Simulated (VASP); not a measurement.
# Si (P6_3/mmc) in VASP: a series of runs, part 2 of 2

VASP 6.6.1. The steps go on from the part before.

**3. Relaxation of cell and atoms, PBE, target pressure 55 GPa, at which the enthalpy is minimised**

INCAR

```
SYSTEM = Si
ALGO = Normal
EDIFF = 1E-7
EDIFFG = -0.005
ENCUT = 600
GGA = PE
IBRION = 2
ISIF = 3
ISMEAR = -1
LASPH = .TRUE.
LCHARG = .FALSE.
LREAL = .FALSE.
LWAVE = .FALSE.
NELM = 80
NSW = 60
PREC = Accurate
PSTRESS = 550.0
SIGMA = 0.1
```

KPOINTS

```
k-points
0
G
  12 12 4
  0 0 0
```

POSCAR

```
Si
1.0
    2.8004947064      0.0000000000      0.0000000000
   -1.4002473532      2.4252995589      0.0000000000
    0.0000000000      0.0000000000      7.5613357073
Si
4
Direct
    0.0000000000      0.0000000000      0.2500000000
    0.0000000000      0.0000000000      0.7500000000
    0.3333333333      0.6666666667      0.2500000000
    0.6666666667      0.3333333333      0.7500000000
```

Potentials or basis: VASP PAW PBE potentials, release 64 (Si).

On the command line:

```sh
$ cat potpaw_PBE.64/Si/POTCAR > POTCAR
$ mpirun -np 1 vasp_std > vasp.out
```

OUTCAR:

```text
SYSTEM = Si
   EDIFF = 1E-7
   EDIFFG = -0.005
   ENCUT = 600
   GGA = PE
   IBRION = 2
   ISIF = 3
   ISMEAR = -1
   LASPH = .TRUE.
   LREAL = .FALSE.
   NELM = 80
   NSW = 60
   PREC = Accurate
   PSTRESS = 550.0

 ion  position               nearest neighbor table
   1  0.000  0.000  0.250-   3 1.62   3 1.62   3 1.62
   2  0.000  0.000  0.750-   4 1.62   4 1.62   4 1.62
   3  0.333  0.667  0.250-   1 1.62   1 1.62   1 1.62
   4  0.667  0.333  0.750-   2 1.62   2 1.62   2 1.62

  LATTYP: Found a hexagonal cell.
 ALAT       =     2.8004947064
 C/A-ratio  =     2.7000000000

  Lattice vectors:

 A1 = (   2.8004947064,   0.0000000000,   0.0000000000)
 A2 = (  -1.4002473532,   2.4252995589,   0.0000000000)
 A3 = (   0.0000000000,   0.0000000000,   7.5613357073)

Analysis of symmetry for initial positions (statically):
=====================================================================
 Subroutine PRICEL returns:
 Original cell was already a primitive cell.

 Routine SETGRP: Setting up the symmetry group for a
 hexagonal supercell.

 Subroutine GETGRP returns: Found 24 space group operations
 (whereof 12 operations were pure point group operations)
 out of a pool of 24 trial point group operations.

The static configuration has the point symmetry D_3d.
 The point group associated with its full space group is D_6h.

Analysis of symmetry for dynamics (positions and initial velocities):
=====================================================================
 Subroutine PRICEL returns:
 Original cell was already a primitive cell.

 Routine SETGRP: Setting up the symmetry group for a
 hexagonal supercell.

 Subroutine GETGRP returns: Found 24 space group operations
 (whereof 12 operations were pure point group operations)
 out of a pool of 24 trial point group operations.

The dynamic configuration has the point symmetry D_3d.
 The point group associated with its full space group is D_6h.

 Subroutine INISYM returns: Found 24 space group operations
 (whereof 12 operations are pure point group operations),
 and found     1 'primitive' translations
[... 116 lines left out ...]
   IALGO  =     38    algorithm
   IMIX   =      4    mixing-type and parameters
     AMIX     =   0.40;   BMIX     =  1.00
     AMIX_MAG =   1.60;   BMIX_MAG =  1.00
  volume/ion in A,a.u.               =      12.84        86.64
  Fermi-wavevector in a.u.,A,eV,Ry     =   1.109810  2.097237 16.757997  1.231678
  Thomas-Fermi vector in A             =   2.246354
   LORBIT       =      0    0 simple, 1 ext, 2 COOP (PROOUT), +10 PAW based schemes
   GGA     = PE    functional components
   LHFCALC =     F    Hartree Fock is set to
   AEXX    =    0.0000 exact exchange contribution
   IVDW    =     0    specifies the selected vdW correction
   LEPSILON=     F    determine dielectric tensor
   LRPA    =     F    only Hartree local field effects (RPA)
 conjugate gradient relaxation of ions
 non-spin polarized calculation
  energy-cutoff  :      600.00
  volume of cell :       51.36
 maximum number of plane-waves:      1770
 NGX is ok and might be reduce to    24
   NGX = 11   NGY = 11   NGZ = 31

--------------------------------------- Ionic step        1  -------------------------------------------

 number of electron      16.0000001 magnetization

 Free energy of the ion-electron system (eV)
  ---------------------------------------------------
  ext. energy  EPLUGINS =         0.00000000
  ---------------------------------------------------
  free energy    TOTEN  =        20.81624714 eV

  energy without entropy =       20.85417013  energy(sigma->0) =       20.83520864

------------------------ aborting loop because EDIFF is reached ----------------------------------------

  FORCE on cell =-STRESS in cart. coord.  units (eV):
  Direction    XX          YY          ZZ          XY          YZ          ZX
  --------------------------------------------------------------------------------------
  -------------------------------------------------------------------------------------
  Total      149.2625419    149.2625419     -0.0534204      0.0000000     -0.0000000      0.0000000
  in kB     4656.5337127   4656.5337127     -1.6665528      0.0000000     -0.0000000      0.0000000
  external PRESSURE =    2553.8002909 kB  Pullay stress =     550.0000000 kB
[... 1568 lines left out ...]
      1      -3.0557      2.00000
      2      -0.9260      2.00000
      3       1.8761      2.00000
      4       3.6606      2.00000
      5       5.1516      2.00000
      6       5.4767      2.00000
      7       7.0770      2.00000
      8       8.6286      1.99994
      9      10.1684      0.01327
     10      10.4967      0.00050
     11      12.3429      0.00000
     12      14.7305      0.00000

 [... further k-points ...]

[... ionic steps 4 to 18 ...]

--------------------------------------- Ionic step       19  -------------------------------------------

 number of electron      16.0000002 magnetization

------------------------ aborting loop because EDIFF is reached ----------------------------------------
[... 75 lines left out ...]
--------------------------------------- Ionic step       21  -------------------------------------------

 number of electron      16.0000002 magnetization

 Free energy of the ion-electron system (eV)
  ---------------------------------------------------
  ext. energy  EPLUGINS =         0.00000000
  ---------------------------------------------------
  free energy    TOTEN  =       -16.88001768 eV

  energy without entropy =      -16.83614937  energy(sigma->0) =      -16.85808353

 E-fermi :  11.1888     XC(G=0): -11.3986

 val. band max:       11.1810830848   @ k =   0.4167   0.1667   0.5000
 cond. band min:      11.2359054994   @ k =   0.2500   0.2500   0.2500
 fundamental gap:      0.0548224146
 Fermi energy:        11.1887735872
[... 395 lines left out ...]
  energy  without entropy=      -16.8361493735  energy(sigma->0) =      -16.85808353

  enthalpy is  TOTEN    =         1.0686651946 eV   P V=       17.9486828763

 reached required accuracy - stopping structural energy minimisation
```

It took 5.9 min on 1 thread of AMD EPYC 9R45 (Zen 5), shared host; peak memory 0.17 GiB.

What came out:

```
Free energy                                            : -16.8800 eV
Relaxed volume                                         : 13.07 Å³/atom
Relaxed cell                                           : a = 3.748 Å, b = 3.748 Å, c = 4.298 Å, α = 90.00°, β = 90.00°, γ = 120.00°
Space group after relaxing (to 0.05 Å)                 : P6_3/mmc (No. 194)
Energy change on relaxing (the enthalpy is what falls) : -9424.1 meV/atom
Ionic steps                                            : 21
Pressure after relaxing                                : 55.0 GPa
Band gap on the k mesh                                 : zero (band 8 reaches 13.32 eV, above the bottom of band 9 at 9.19 eV)
```

Step by step:
```tsv
step	energy change (eV)	largest force (eV/Å)	pressure (GPa)	volume (Å³)
1	0.0000	0.0000	310.38	51.36
2	-29.0826	0.0000	-5.06	270.53
3	-38.1032	0.0000	-11.00	120.29
4	-39.8259	0.0000	-5.11	99.68
5	-35.2373	0.0000	57.14	73.95
6	-38.3607	0.0000	27.54	81.40
7	-37.7686	0.0000	33.80	79.50
8	-37.7171	0.0000	48.82	58.73
9	-36.6187	0.0000	70.61	50.80
10	-35.5134	0.0000	88.22	47.43
11	-36.1141	0.0000	79.10	49.02
12	-36.2085	0.0000	49.37	54.55
13	-37.0973	0.0000	63.73	50.68
14	-37.1223	0.0000	63.20	50.75
15	-38.2715	0.0000	46.35	54.17
16	-37.6854	0.0000	55.19	52.25
17	-37.6750	0.0000	55.34	52.22
18	-37.7070	0.0000	54.75	52.32
19	-37.6912	0.0000	55.05	52.27
20	-37.6915	0.0000	55.04	52.27
21	-37.6963	0.0000	54.97	52.29
```

Final structure:
```cif
data_structure
_symmetry_space_group_name_H-M 'P 1'
_symmetry_Int_Tables_number 1
_cell_length_a 3.7479
_cell_length_b 3.7479
_cell_length_c 4.2982
_cell_angle_alpha 90.000
_cell_angle_beta 90.000
_cell_angle_gamma 120.000
_cell_volume 52.29
loop_
_atom_site_label
_atom_site_type_symbol
_atom_site_fract_x
_atom_site_fract_y
_atom_site_fract_z
_atom_site_occupancy
Si1 Si 0.00000 0.00000 0.25000 1
Si2 Si 0.00000 0.00000 0.75000 1
Si3 Si 0.33333 0.66667 0.25000 1
Si4 Si 0.66667 0.33333 0.75000 1
```

Caveat: the cell is relaxed towards a set pressure, so the enthalpy falls and the energy may rise.
